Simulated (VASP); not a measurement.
Output of a VASP run:

File OSZICAR:
```
       N       E                     dE             d eps       ncg     rms          rms(c)
DAV:   1     0.216225695093E+01    0.21623E+01   -0.41820E+03  1000   0.809E+02
DAV:   2    -0.143211780609E+01   -0.35944E+01   -0.35428E+01  1120   0.454E+01
DAV:   3    -0.145855884671E+01   -0.26441E-01   -0.26425E-01  1368   0.442E+00
DAV:   4    -0.145865677339E+01   -0.97927E-04   -0.97927E-04  1312   0.214E-01
DAV:   5    -0.145865701225E+01   -0.23886E-06   -0.23878E-06  1328   0.698E-03    0.744E+00
DAV:   6    -0.146699069960E+01   -0.83337E-02   -0.11949E-03  1248   0.323E-01    0.446E+00
DAV:   7    -0.147175958593E+01   -0.47689E-02   -0.25820E-03  1176   0.502E-01    0.541E-02
DAV:   8    -0.147177371830E+01   -0.14132E-04   -0.61791E-05  1056   0.776E-02    0.142E-02
DAV:   9    -0.147177648021E+01   -0.27619E-05   -0.62850E-06  1384   0.257E-02    0.358E-03
DAV:  10    -0.147177540276E+01    0.10775E-05   -0.27069E-06   960   0.130E-02    0.300E-03
DAV:  11    -0.147177546499E+01   -0.62236E-07   -0.97337E-08  1016   0.277E-03
   1 F= -.14717755E+01 E0= -.14712230E+01  d E =-.110486E-02
```

**OUTCAR**
```
------------------------ aborting loop because EDIFF is reached ----------------------------------------
  FORCE on cell =-STRESS in cart. coord.  units (eV):
  Direction    XX          YY          ZZ          XY          YZ          ZX
  --------------------------------------------------------------------------------------
  Total       -0.1619408     -0.1010482     -0.1619408     -0.0000000     -0.0000000      0.0000000
  in kB       -6.2549028     -3.9029479     -6.2549028     -0.0000000     -0.0000000      0.0000000
  external PRESSURE =      -5.4709178 kB  Pullay stress =       0.0000000 kB
  volume of cell :       41.48
      direct lattice vectors                 reciprocal lattice vectors
     0.000000000  2.711473264  2.765702729    -0.180785879  0.184401597  0.180785879
     2.765702729  0.000000000  2.765702729     0.180785879 -0.184401597  0.180785879
     2.765702729  2.711473264  0.000000000     0.180785879  0.184401597 -0.180785879
 POSITION                                       TOTAL-FORCE (eV/Angst)
 -----------------------------------------------------------------------------------
      0.00000      0.00000      0.00000         0.000000      0.000000      0.000000
 -----------------------------------------------------------------------------------
    total drift:                               -0.000000     -0.000000     -0.000000
  FREE ENERGIE OF THE ION-ELECTRON SYSTEM (eV)
  ---------------------------------------------------
  free  energy   TOTEN  =        -1.4717754650 eV

  energy  without entropy=       -1.4706706004  energy(sigma->0) =       -1.47122303
```
(Selected blocks of OUTCAR.)

### POSCAR
```
Yb
1
    0.0000000000     2.7114732638     2.7657027291
    2.7657027291     0.0000000000     2.7657027291
    2.7657027291     2.7114732638     0.0000000000
Yb
1
Direct
  0.0000000000   0.0000000000   0.0000000000
```

### Question
Write an INCAR and KPOINTS that could have produced this output.

### Answer
This is not unique; one that fits is the input of the run itself, PBE GGA, plane waves, VASP's PBE PAW potentials (set 64).

**KPOINTS**
```
Automatic mesh
0
Gamma
8 8 8
0 0 0
```

**INCAR**
```
SYSTEM = Yb
PREC = Accurate
ENCUT = 480
EDIFF = 1E-7
NELM = 100
ALGO = Normal
LREAL = .FALSE.
LASPH = .TRUE.
ISMEAR = 0
SIGMA = 0.05
GGA = PE
LMAXMIX = 6
LWAVE = .FALSE.
LCHARG = .FALSE.
ISIF = 2
```

POTCAR, in this order: Yb_2 (PBE.64 set). Program: vasp_std.

The 4f electrons are frozen in the core of the lanthanide potential, so 4f levels, which can set the real gap, and their magnetism are missing.

The compound is Yb in the fcc structure. This cell was strained or had an atom moved on purpose.
